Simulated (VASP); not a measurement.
# ScAgTe2 (alpha-NaFeO2 type (invented)) (R-3m) in VASP: further runs

ScAgTe2 (alpha-NaFeO2 type (invented)) is run at these levels: PBEsol; tasks: single point.

Program: VASP 6.6.1. These are calculated values, not measurements. Logs are shortened: lines on timing, memory, paths and dates and some standing lists are left out, and cuts for length are marked.

### 1 The cell of the first run

It takes space group R-3m (No. 166, trigonal). Conventional cell: a = 4.149 Å, b = 4.149 Å, c = 20.438 Å, α = 90.00°, β = 90.00°, γ = 120.00°. Ag (site symmetry -3m) has 6 Te at 2.96 Å within 3.9 Å. Sc (site symmetry -3m) has 6 Te at 2.92 Å within 3.8 Å. Te (site symmetry 3m) has 3 Sc at 2.92 Å and 3 Ag at 2.96 Å within 3.8 Å.

### 2 Single point, PBEsol (strain zz of -0.005, then relaxed in part)

The input, INCAR:

```
SYSTEM = ScAgTe2
PREC = Accurate ; ENCUT = 520
EDIFF = 1E-7 ; ISMEAR = 0
SIGMA = 0.01 ; LREAL = .FALSE.
LASPH = .TRUE. ; NELM = 80
ALGO = Normal ; ISIF = 2
LWAVE = .FALSE. ; LCHARG = .FALSE.
GGA = PS ; NBANDS = 25
```

The input, KPOINTS:

```
regular mesh
0
G
  9 9 9
  0 0 0
```

The input, POSCAR:

```
ScAgTe2
1.0
    2.0747495008      1.1978571828      6.8125763246
   -2.0747495008      1.1978571828      6.8125763246
    0.0000000000     -2.3957143656      6.8125763246
Ag Sc Te
1 1 2
Direct
    1.0000000000      0.0000000000      0.0000000000
    0.5000000000      0.5000000000      0.5000000000
    0.2485809498      0.2485809498      0.2485809498
    0.7514190502      0.7514190502      0.7514190502
```

Potentials or basis: VASP PAW PBE potentials, release 64 (Ag, Sc_sv, Te).

Started as:

```sh
$ cat potpaw_PBE.64/Ag/POTCAR potpaw_PBE.64/Sc_sv/POTCAR potpaw_PBE.64/Te/POTCAR > POTCAR
$ mpirun -np 1 vasp_std > vasp.out
```

OUTCAR:

```text
SYSTEM = ScAgTe2
   PREC = Accurate
   ENCUT = 520
   EDIFF = 1E-7
   ISMEAR = 0
   LREAL = .FALSE.
   LASPH = .TRUE.
   NELM = 80
   ISIF = 2
   GGA = PS

 ion  position               nearest neighbor table
   1  0.000  0.000  0.000-   4 2.96   4 2.96   3 2.96   3 2.96   4 2.96   3 2.96
   2  0.500  0.500  0.500-   3 2.92   3 2.92   4 2.92   4 2.92   3 2.92   4 2.92
   3  0.249  0.249  0.249-   2 2.92   2 2.92   2 2.92   1 2.96   1 2.96   1 2.96
   4  0.751  0.751  0.751-   2 2.92   2 2.92   2 2.92   1 2.96   1 2.96   1 2.96

  LATTYP: Found a trigonal (rhomboedric) cell.
 ALAT       =     7.2215402443
 COS(alpha) =     0.8349172627

  Lattice vectors:

 A1 = (   2.0747495008,   1.1978571828,   6.8125763246)
 A2 = (  -2.0747495008,   1.1978571828,   6.8125763246)
 A3 = (   0.0000000000,  -2.3957143656,   6.8125763246)

Analysis of symmetry for initial positions (statically):
=====================================================================
 Subroutine PRICEL returns:
 Original cell was already a primitive cell.

 Routine SETGRP: Setting up the symmetry group for a
 trigonal (rhombohedral) supercell.

 Subroutine GETGRP returns: Found 12 space group operations
 (whereof 12 operations were pure point group operations)
 out of a pool of 12 trial point group operations.

The static configuration has the point symmetry D_3d.

Analysis of symmetry for dynamics (positions and initial velocities):
=====================================================================
 Subroutine PRICEL returns:
 Original cell was already a primitive cell.

 Routine SETGRP: Setting up the symmetry group for a
 trigonal (rhombohedral) supercell.

 Subroutine GETGRP returns: Found 12 space group operations
 (whereof 12 operations were pure point group operations)
 out of a pool of 12 trial point group operations.

The dynamic configuration has the point symmetry D_3d.

 Subroutine INISYM returns: Found 12 space group operations
 (whereof 12 operations are pure point group operations),
 and found     1 'primitive' translations

----------------------------------------------------------------------------------------

                                     Primitive cell

  volume of cell :     101.5859

  direct lattice vectors                    reciprocal lattice vectors
     2.074749501  1.197857183  6.812576325     0.240992949  0.139137344  0.048929115
    -2.074749501  1.197857183  6.812576325    -0.240992949  0.139137344  0.048929115
     0.000000000 -2.395714366  6.812576325     0.000000000 -0.278274688  0.048929115

  length of vectors
     7.221540244  7.221540244  7.221540244     0.282543554  0.282543554  0.282543554

  position of ions in fractional coordinates (direct lattice)
     0.000000000  0.000000000  0.000000000
     0.500000000  0.500000000  0.500000000
     0.248580950  0.248580950  0.248580950
     0.751419050  0.751419050  0.751419050

  ion indices of the primitive-cell ions
   primitive index   ion index
                 1           1
                 2           2
                 3           3
                 4           4

----------------------------------------------------------------------------------------

 KPOINTS: regular mesh

Automatic generation of k-mesh.
 Grid dimensions read from file:
 generate k-points for:    9    9    9

 Generating k-lattice:

  Cartesian coordinates                     Fractional coordinates (reciprocal lattice)
     0.026776994  0.015459705  0.005436568     0.111111111 -0.000000000  0.000000000
    -0.026776994  0.015459705  0.005436568    -0.000000000  0.111111111  0.000000000
     0.000000000 -0.030919410  0.005436568     0.000000000  0.000000000  0.111111111

  Length of vectors
     0.031393728  0.031393728  0.031393728

  Shift w.r.t. Gamma in fractional coordinates (k-lattice)
     0.000000000  0.000000000  0.000000000

 Subroutine IBZKPT returns following result:
 ===========================================

 Found     85 irreducible k-points:

 Following reciprocal coordinates:
            Coordinates               Weight
  0.000000  0.000000  0.000000      1.000000
  0.111111  0.000000  0.000000      6.000000
  0.222222 -0.000000  0.000000      6.000000
  0.333333  0.000000  0.000000      6.000000
  0.444444 -0.000000  0.000000      6.000000
  0.111111  0.111111  0.000000      6.000000
[... 16 lines left out ...]
 -0.333333  0.333333  0.000000      6.000000
  0.444444  0.444444  0.000000      6.000000
 [... further k-points ...]
   k-points           NKPTS =     85   k-points in BZ     NKDIM =     85   number of bands    NBANDS=     25
   number of dos      NEDOS =    301   number of ions     NIONS =      4
   total plane-waves  NPLWV = 157464
   dimension x,y,z NGX =    54 NGY =   54 NGZ =   54
   dimension x,y,z NGXF=   108 NGYF=  108 NGZF=  108
   ions per type =               1   1   2
   NGX,Y,Z   is equivalent  to a cutoff of  12.43, 12.43, 12.43 a.u.
   NGXF,Y,Z  is equivalent  to a cutoff of  24.86, 24.86, 24.86 a.u.
 SYSTEM =  ScAgTe2
   PREC   = accura    normal or accurate (medium, high low for compatibility)
   ISTART =      0    job   : 0-new  1-cont  2-samecut
   ICHARG =      2    charge: 1-file 2-atom 10-const
   ISPIN  =      1    spin polarized calculation?
   LNONCOLLINEAR =      F non collinear calculations
   LSORBIT =      F    spin-orbit coupling
   LASPH  =      T    aspherical Exc in radial PAW
   ENCUT  =  520.0 eV  38.22 Ry    6.18 a.u.  13.43 13.43 13.43*2*pi/ulx,y,z
   NELM   =     80;   NELMIN=  2; NELMDL= -5     # of ELM steps
   EDIFF  = 0.1E-06   stopping-criterion for ELM
   LREAL  =      F    real-space projection
   EDIFFG = 0.1E-05   stopping-criterion for IOM
   NSW    =      0    number of steps for IOM
   IBRION =     -1    ionic relax: 0-MD 1-quasi-New 2-CG
   NFREE  =      0    steps in history (QN), initial steepest desc. (CG)
   ISIF   =      2    stress and relaxation
   ISYM   =      2    0-nonsym 1-usesym 2-fastsym
   POTIM  = 0.5000    time-step for ionic-motion
   TEBEG  =    0.0;   TEEND  =   0.0 temperature during run
   PSTRESS=    0.0 pullay stress
   NELECT =      34.0000    total number of electrons
   NUPDOWN=      -1.0000    fix difference up-down
   EMIN   =  10.00;   EMAX   =-10.00  energy-range for DOS
   EFERMI =   0.00;   METHOD = LEGACY
   ISMEAR =     0;   SIGMA  =   0.01  broadening in eV -4-tet -1-fermi 0-gaus
   EFERMI_NEDOS =   21; number of points for ismear=-14 and -15
   IALGO  =     38    algorithm
   IMIX   =      4    mixing-type and parameters
     AMIX     =   0.40;   BMIX     =  1.00
     AMIX_MAG =   1.60;   BMIX_MAG =  1.00
  volume/ion in A,a.u.               =      25.40       171.38
  Fermi-wavevector in a.u.,A,eV,Ry     =   1.136641  2.147940 17.578088  1.291953
  Thomas-Fermi vector in A             =   2.273346
   LORBIT       =      0    0 simple, 1 ext, 2 COOP (PROOUT), +10 PAW based schemes
   GGA     = PS    functional components
   LHFCALC =     F    Hartree Fock is set to
   AEXX    =    0.0000 exact exchange contribution
   IVDW    =     0    specifies the selected vdW correction
   LEPSILON=     F    determine dielectric tensor
   LRPA    =     F    only Hartree local field effects (RPA)
 non-spin polarized calculation
 Gauss-broadening in eV      SIGMA  =   0.01
  energy-cutoff  :      520.00
  volume of cell :      101.59
 maximum number of plane-waves:      2760
 NGX is ok and might be reduce to    54
   NGX = 27   NGY = 27   NGZ = 27

 number of electron      33.9999999 magnetization

 Free energy of the ion-electron system (eV)
  ---------------------------------------------------
  ext. energy  EPLUGINS =         0.00000000
  ---------------------------------------------------
  free energy    TOTEN  =       -19.75522560 eV

  energy without entropy =      -19.75522560  energy(sigma->0) =      -19.75522560

 E-fermi :   6.6527     XC(G=0): -10.2342

 val. band max:        6.6058639422   @ k =   0.4444   0.4444   0.4444
 cond. band min:       6.7638337068   @ k =  -0.4444  -0.4444   0.1111
 fundamental gap:      0.1579697647
 Fermi energy:         6.6526976524

 k-point     1 :       0.0000    0.0000    0.0000
  band No.  band energies     occupation
      1     -43.6928      2.00000
      2     -22.4127      2.00000
      3     -22.3908      2.00000
      4     -22.3908      2.00000
      5      -5.7681      2.00000
      6      -4.5298      2.00000
[... 17 lines left out ...]
     24       9.6815      0.00000
     25      11.5658      0.00000

 k-point     2 :       0.1111    0.0000    0.0000
  band No.  band energies     occupation
      1     -43.6926      2.00000
      2     -22.4118      2.00000
      3     -22.3947      2.00000
      4     -22.3917      2.00000
      5      -5.6643      2.00000
      6      -4.5134      2.00000
[... 17 lines left out ...]
     24      10.3138      0.00000
     25      11.7802      0.00000

 k-point     3 :       0.2222   -0.0000    0.0000
  band No.  band energies     occupation
      1     -43.6920      2.00000
      2     -22.4096      2.00000
      3     -22.4045      2.00000
      4     -22.3939      2.00000
      5      -5.3782      2.00000
      6      -4.4675      2.00000
[... 17 lines left out ...]
     24      11.4246      0.00000
     25      12.4741      0.00000

 k-point     4 :       0.3333    0.0000    0.0000
  band No.  band energies     occupation
      1     -43.6914      2.00000
      2     -22.4159      2.00000
      3     -22.4066      2.00000
      4     -22.3963      2.00000
      5      -4.9906      2.00000
      6      -4.4194      2.00000
[... 17 lines left out ...]
     24      10.9474      0.00000
     25      11.9929      0.00000
[... 477 lines left out ...]
 k-point    22 :      -0.4444    0.3333    0.0000
  band No.  band energies     occupation
      1     -43.6908      2.00000
      2     -22.4187      2.00000
      3     -22.4063      2.00000
      4     -22.4042      2.00000
      5      -4.4988      2.00000
      6      -4.4232      2.00000
[... 17 lines left out ...]
     24      10.9614      0.00000
     25      11.5682      0.00000

 k-point    23 :      -0.3333    0.3333    0.0000
  band No.  band energies     occupation
      1     -43.6907      2.00000
      2     -22.4136      2.00000
      3     -22.4136      2.00000
      4     -22.4039      2.00000
      5      -4.4133      2.00000
      6      -4.4132      2.00000
[... 17 lines left out ...]
     24      11.6220      0.00000
     25      11.6872      0.00000

 k-point    24 :       0.4444    0.4444    0.0000
  band No.  band energies     occupation
      1     -43.6910      2.00000
      2     -22.4231      2.00000
      3     -22.4050      2.00000
      4     -22.3980      2.00000
      5      -4.5683      2.00000
      6      -4.5030      2.00000
[... 17 lines left out ...]
     24      10.0412      0.00000
     25      11.6519      0.00000

 [... further k-points ...]

------------------------ aborting loop because EDIFF is reached ----------------------------------------

  FORCE on cell =-STRESS in cart. coord.  units (eV):
  Direction    XX          YY          ZZ          XY          YZ          ZX
  --------------------------------------------------------------------------------------
  -------------------------------------------------------------------------------------
  Total        0.2214684      0.2214684      0.3296061     -0.0000000      0.0000000      0.0000000
  in kB        3.4929227      3.4929227      5.1984331     -0.0000000      0.0000000      0.0000000
  external PRESSURE =       4.0614262 kB  Pullay stress =       0.0000000 kB

 VOLUME and BASIS-vectors are now :
 -----------------------------------------------------------------------------
  energy-cutoff  :      520.00
  volume of cell :      101.59
      direct lattice vectors                 reciprocal lattice vectors
     2.074749501  1.197857183  6.812576325     0.240992949  0.139137344  0.048929115
    -2.074749501  1.197857183  6.812576325    -0.240992949  0.139137344  0.048929115
     0.000000000 -2.395714366  6.812576325     0.000000000 -0.278274688  0.048929115

 POSITION                                       TOTAL-FORCE (eV/Angst)
 -----------------------------------------------------------------------------------
      0.00000      0.00000      0.00000         0.000000      0.000000     -0.000000
      0.00000      0.00000     10.21886        -0.000000     -0.000000     -0.000000
      0.00000      0.00000      5.08043         0.000000      0.000000      0.021955
      0.00000      0.00000     15.35730         0.000000      0.000000     -0.021955
 -----------------------------------------------------------------------------------
    total drift:                                0.000000      0.000000      0.000000

  FREE ENERGIE OF THE ION-ELECTRON SYSTEM (eV)
  ---------------------------------------------------
  free  energy   TOTEN  =       -19.7552256028 eV

  energy  without entropy=      -19.7552256028  energy(sigma->0) =      -19.75522560
```

Run time: 10 min. Hardware: 1 thread of Intel Xeon Platinum 8559C (Emerald Rapids), shared host; peak memory 0.56 GiB.

Results:

| Quantity | Value |
| --- | --- |
| Free energy | -19.7552 eV |
| Pressure | 0.4 GPa |
| Largest force | 0.022 eV/Å |
| Band gap on the k mesh | 0.16 eV (least direct gap 0.72 eV) |

Forces in eV/Å, atoms in the order of the input:
```
Ag   0.000  0.000  0.000
Sc   0.000  0.000  0.000
Te   0.000  0.000  0.022
Te   0.000  0.000 -0.022
```

Stress tensor (GPa, compression positive):
```
0.35 0.00 0.00
0.00 0.35 0.00
0.00 0.00 0.52
```

Levels at points of the mesh, in eV from the valence-band top:
| k point | band 13 | band 14 | band 15 | band 16 | band 17 | band 18 | band 19 | band 20 | band 21 | band 22 |
| --- | --- | --- | --- | --- | --- | --- | --- | --- | --- | --- |
| (0.00, 0.00, 0.00) | -1.76 | -1.76 | -0.69 | -0.63 | -0.63 | 0.77 | 0.77 | 0.83 | 2.41 | 2.89 |

Caveat: the cell differs from its parent crystal (strain zz of -0.005, then relaxed in part); semilocal functionals underestimate gaps, and a narrow one can read as zero; the PAW data sets were made with another functional, which shifts forces and pressure a little; spin-orbit coupling is left out, which moves the levels of the heavy elements.

### 3 Single point, PBEsol

This run uses another cell than the first one, of 25.52 Å³/atom.

The input, INCAR:

```
PREC = Accurate
ENCUT = 520
EDIFF = 1E-6
ISMEAR = 0
SIGMA = 0.01
LREAL = F
LASPH = T
NELM = 60
ALGO = Normal
ISIF = 2
LWAVE = F
LCHARG = F
GGA = PS
NBANDS = 25
```

The input, KPOINTS:

```
regular mesh
0
Gamma
  12 12 12
```

The input, POSCAR:

```
ScAgTe2
1.0
    2.0747495008      1.1978571828      6.8468103765
   -2.0747495008      1.1978571828      6.8468103765
    0.0000000000     -2.3957143656      6.8468103765
Ag Sc Te
1 1 2
Direct
    1.0000000000      0.0000000000      0.0000000000
    0.5000000000      0.5000000000      0.5000000000
    0.2484787990      0.2484787990      0.2484787990
    0.7515212010      0.7515212010      0.7515212010
```

Potentials or basis: VASP PAW PBE potentials, release 64 (Ag, Sc_sv, Te).

Started as:

```sh
$ cat potpaw_PBE.64/Ag/POTCAR potpaw_PBE.64/Sc_sv/POTCAR potpaw_PBE.64/Te/POTCAR > POTCAR
$ mpirun -np 1 vasp_std > vasp.out
```

It took 19 min on 1 thread of Intel Xeon Platinum 8559C (Emerald Rapids), shared host; peak memory 0.76 GiB.

The run converged. Its results:

- Free energy: -19.7573 eV
- Pressure: 0.1 GPa
- Largest force: 0.022 eV/Å
- Band gap on the k mesh: 0.10 eV (least direct gap 0.71 eV)

Forces on the atoms (eV/Å):
```
Ag   0.000  0.000  0.000
Sc   0.000  0.000  0.000
Te   0.000  0.000  0.022
Te   0.000  0.000 -0.022
```

Levels at points of the mesh, in eV from the valence-band top:
```csv
k point,band 13,band 14,band 15,band 16,band 17,band 18,band 19,band 20,band 21,band 22
"(0.00, 0.00, 0.00)",-1.77,-1.77,-0.74,-0.63,-0.63,0.75,0.75,0.80,2.36,2.90
"(0.50, 0.00, 0.00)",-3.46,-3.44,-2.62,-1.66,-1.03,0.33,1.45,1.58,2.15,2.37
"(0.50, 0.50, 0.00)",-3.75,-2.40,-2.33,-1.55,-1.19,0.10,0.95,1.48,1.59,2.80
"(0.50, 0.50, 0.50)",-3.10,-2.21,-2.21,0.00,0.00,0.71,0.71,0.95,2.53,2.53
```

Caveat: semilocal functionals underestimate gaps, and a narrow one can read as zero; the PAW data sets were made with another functional, which shifts forces and pressure a little; spin-orbit coupling is left out, which moves the levels of the heavy elements.
